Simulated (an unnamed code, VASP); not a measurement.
# Zn4H8Se5 (H-capped ZnSe nanowire along [110]): VASP beside the unnamed code, part 2 of 2

Wanted: the spread between two codes on one cell, functional and k mesh. The cell is taken from a series of runs on this material, whose earlier steps may have relaxed, scaled, displaced or heated it; both programs get it as it stands.

VASP 6.6.1 and the unnamed code.

So far: Set-up; the unnamed code: single point, PBEsol.

## (3) VASP: single point, PBEsol

Level of this step: PBEsol; plane waves and PAW (Se, Zn, H) (VASP).

The same cell, functional, mesh and smearing now go to VASP, with its own data sets.

Lines of VASP's logs that name or quote its potential files are left out.

File INCAR:

```
SYSTEM = Zn4H8Se5
PREC = Accurate
ENCUT = 400
EDIFF = 1E-06
NELM = 120
ISMEAR = 0
SIGMA = 0.05
LREAL = Auto
ALGO = Normal
GGA = PS
NBANDS = 224
LORBIT = 11
LWAVE = .FALSE.
LCHARG = .FALSE.
ISIF = 2
LASPH = .TRUE.
GGA_COMPAT = .FALSE.
KPAR = 2
```

File POSCAR:

```
Zn4H8Se5
1.0
   19.1994100000      0.0000000000      0.0000000000
    0.0000000000     19.5469000000      0.0000000000
    0.0000000000      0.0000000000      8.0157600000
Se Zn H
20 16 32
Direct
    0.2779200000      0.3964500000      0.9985600000
    0.2772900000      0.3974000000      0.4980500000
    0.2780400000      0.6011200000      0.0044300000
    0.2790800000      0.6018600000      0.5008600000
    0.4255600000      0.2942200000      0.2485300000
    0.5737300000      0.3971800000      0.9975900000
    0.4264800000      0.2956600000      0.7505200000
    0.5730700000      0.3964600000      0.5016800000
    0.4260300000      0.4998300000      0.2502000000
    0.5748500000      0.6025900000      0.0015500000
    0.4281200000      0.4998100000      0.7469000000
    0.5736900000      0.6025600000      0.5033300000
    0.4259600000      0.7052800000      0.2502600000
    0.4258900000      0.7039200000      0.7523200000
    0.7206100000      0.2932000000      0.2477800000
    0.7202200000      0.2958100000      0.7560100000
    0.7197900000      0.5023000000      0.2502800000
    0.7213700000      0.5010900000      0.7543000000
    0.7219100000      0.7037500000      0.2548300000
    0.7229800000      0.7044100000      0.7493300000
    0.3518300000      0.2954200000      0.9948400000
    0.4988100000      0.3980900000      0.2467900000
    0.3536900000      0.2942500000      0.4996900000
    0.5002800000      0.3972400000      0.7477800000
    0.3539900000      0.4991300000      0.0002600000
    0.5001400000      0.6033100000      0.2490300000
    0.3516400000      0.5007400000      0.4973800000
    0.4997400000      0.6040800000      0.7536500000
    0.3518400000      0.7035900000      0.9995100000
    0.3521700000      0.7048200000      0.5008800000
    0.6456400000      0.2959400000      0.0008700000
    0.6479200000      0.2963600000      0.5012400000
    0.6461200000      0.5007100000      0.0005800000
    0.6487300000      0.5013700000      0.4993400000
    0.6471000000      0.7045500000      0.9970600000
    0.6477900000      0.7057400000      0.5016800000
    0.2345700000      0.3979000000      0.1488300000
    0.2350100000      0.3970600000      0.8536000000
    0.2357100000      0.3963600000      0.3524100000
    0.2339500000      0.3974700000      0.6480600000
    0.2327400000      0.6017500000      0.8494700000
    0.2338200000      0.6043800000      0.1513700000
    0.2349700000      0.6037200000      0.6523700000
    0.2347600000      0.6053300000      0.3510300000
    0.3062000000      0.2313300000      0.9958200000
    0.4710500000      0.2332900000      0.2516700000
    0.3063200000      0.2288000000      0.4983900000
    0.4693900000      0.2348100000      0.7498400000
    0.3052400000      0.7701500000      0.0001700000
    0.4715000000      0.7684900000      0.2487800000
    0.3056100000      0.7719400000      0.5032400000
    0.4702800000      0.7655500000      0.7496700000
    0.6010100000      0.2311400000      0.9993200000
    0.7643900000      0.3573000000      0.2500100000
    0.7652800000      0.2330000000      0.2540300000
    0.6007900000      0.2307000000      0.5021600000
    0.7669000000      0.2335600000      0.7456700000
    0.7649500000      0.3570700000      0.7483400000
    0.7664100000      0.5612100000      0.2487400000
    0.7661300000      0.4398200000      0.2499300000
    0.7663200000      0.4391900000      0.7498100000
    0.7661800000      0.5602400000      0.7507400000
    0.6031700000      0.7681300000      0.0014600000
    0.7653800000      0.6439200000      0.2524600000
    0.7658200000      0.7666200000      0.2479500000
    0.6015300000      0.7692200000      0.5017500000
    0.7662200000      0.6453300000      0.7546000000
    0.7653000000      0.7674400000      0.7466600000
```

File KPOINTS:

```
Automatic mesh
0
Gamma
1 1 2
0 0 0
```

The projector-augmented-wave data sets are Se, Zn and H (PBE family, release 64).

Run with:

```sh
$ mpirun -np 8 vasp_std
```

Numbers of over 12 decimals in the logs are rounded to 6 here.

The log of the run:

```text
[banner, memory and clock lines left out]
running    8 mpi-ranks, on    1 nodes
[...]
|                                                                             |
|           W    W    AA    RRRRR   N    N  II  N    N   GGGG   !!!           |
|           W    W   A  A   R    R  NN   N  II  NN   N  G    G  !!!           |
|           W    W  A    A  R    R  N N  N  II  N N  N  G       !!!           |
|           W WW W  AAAAAA  RRRRR   N  N N  II  N  N N  G  GGG   !            |
|           WW  WW  A    A  R   R   N   NN  II  N   NN  G    G                |
|           W    W  A    A  R    R  N    N  II  N    N   GGGG   !!!           |
|                                                                             |
|     For optimal performance we recommend to set                             |
|       NCORE = 2 up to number-of-cores-per-socket                            |
|     NCORE specifies how many cores store one orbital (NPAR=cpu/NCORE).      |
|     This setting can greatly improve the performance of VASP for DFT.       |
[...]
|                                                                             |
|     You enforced a specific xc type in the INCAR file but a different       |
|     [... a line on the potential file left out ...]
|     I HOPE YOU KNOW WHAT YOU ARE DOING!                                     |
|                                                                             |

 LDA part: xc-table for (Slater+PW92), standard interpolation
 POSCAR, INCAR and KPOINTS ok, starting setup
[...]
entering main loop
       N       E                     dE             d eps       ncg     rms          rms(c)
DAV:   1     0.197865781256E+04    0.19787E+04   -0.11571E+05   976   0.102E+03
DAV:   2     0.707282961965E+02   -0.19079E+04   -0.18579E+04  1064   0.254E+02
DAV:   3    -0.194773938651E+03   -0.26550E+03   -0.26298E+03  1064   0.997E+01
DAV:   4    -0.206416124481E+03   -0.11642E+02   -0.11558E+02  1032   0.190E+01
[...]
DAV:  28    -0.194851970541E+03   -0.31872E-05   -0.26676E-07   728   0.783E-04    0.253E-04
DAV:  29    -0.194851972144E+03   -0.16026E-05   -0.18050E-07   712   0.687E-04    0.192E-04
DAV:  30    -0.194851972686E+03   -0.54181E-06   -0.39861E-08   688   0.434E-04
   1 F= -.19485197E+03 E0= -.19483783E+03  d E =-.282811E-01
```

Parts of OUTCAR (step 3):

```text
 POSITION                                       TOTAL-FORCE (eV/Angst)
 -----------------------------------------------------------------------------------
      5.33590      7.74937      8.00422         3.488666      0.320096      0.598427
      5.32380      7.76794      3.99225         3.746454      0.126359      0.898381
      5.33820     11.75003      0.03551         2.864412     -0.271223     -0.696626
      5.35817     11.76450      4.01477         2.811628     -0.076247     -0.079726
      8.17050      5.75109      1.99216        -0.036113      0.986619     -0.089671
     11.01528      7.76364      7.99644         0.261111      0.473815      0.132638
      8.18816      5.77924      6.01599        -0.409577      1.357533     -0.109433
     11.00261      7.74956      4.02135         0.512071      0.620654     -0.315780
      8.17952      9.77013      2.00554        -0.250113      0.099139     -0.013023
     11.03678     11.77877      0.01242         0.084840     -0.222071     -0.042050
      8.21965      9.76974      5.98697        -0.535665      0.010909      0.080235
     11.01451     11.77818      4.03457         0.260132     -0.166486     -0.078820
      8.17818     13.78604      2.00602         0.251687     -0.362591      0.007794
      8.17684     13.75945      6.03042        -0.185802     -0.766069     -0.119219
[...]
-----------------------------------------------------------------------------------
    total drift:                                0.015842      0.011596     -0.023611

  FREE ENERGIE OF THE ION-ELECTRON SYSTEM (eV)
  ---------------------------------------------------
  free  energy   TOTEN  =      -194.8519726858 eV

  energy  without entropy=     -194.8236915949  energy(sigma->0) =     -194.83783214

[... 2 further parts left out ...]
```

## (4) Side by side

Known differences besides the potentials themselves: the data sets hold 544 valence electrons in the unnamed code (on its default PAW (the set named soft_2) files) and 344 in VASP; the cutoff is 420 eV in the unnamed code and 400 eV in VASP (PREC = Accurate, projectors in real space); the unnamed code makes its cores anew for this functional, VASP keeps those of its PBE data sets. Total energies have different zeros and are not compared.

Forces on 7 of the 68 atoms, those with the largest forces and the largest differences (eV/Å; atoms numbered as in POSCAR):

```tsv
atom	unnamed code x, y, z	VASP x, y, z
Se1	3.413, 0.317, 0.581	3.489, 0.320, 0.598
Se2	3.662, 0.114, 0.883	3.746, 0.126, 0.898
H38	-1.925, 0.026, -2.723	-1.979, 0.026, -2.803
H39	-2.056, -0.018, -2.953	-2.113, -0.020, -3.039
H61	1.155, -2.788, -0.063	1.188, -2.837, -0.065
H62	1.377, 2.862, 0.003	1.426, 2.932, 0.002
H67	1.747, -2.532, 0.029	1.803, -2.608, 0.032
```

The forces differ by 31 meV/Å r.m.s., which is 3.0 % of the r.m.s. force of 1.047 eV/Å (both taken over all components). Where the cell holds vacuum, a pressure given here is an average over it and none of the material.

## (5) Outcome

```json
{
 "r.m.s. force difference (single point, PBEsol)": "3.0 % of the r.m.s. force"
}
```

In words: The r.m.s. force difference is 3.0 % of the r.m.s. force (single point, PBEsol), at about the 3 % picked in this series as the mark of a large difference. The data sets hold unlike numbers of valence electrons (544 in the unnamed code and 344 in VASP), so part of the differences may come from the potentials. How closely two codes agree says nothing of how well the functional describes the real material.

[Lines on the potential files, build, host, timing and source positions are cut from VASP's logs without a mark.]

[Logs are printed without paths, hosts, clocks, repeated set-up lines and the standing remarks that a program may print on its own settings, such as how far it seeks lower states.]

[Hosts, paths, dates, database ids (printed as entryN), source tags and the programs' standing remarks are cut or masked in the printed files.]

[VASP runs that did not converge can be left out without a line of their own.]
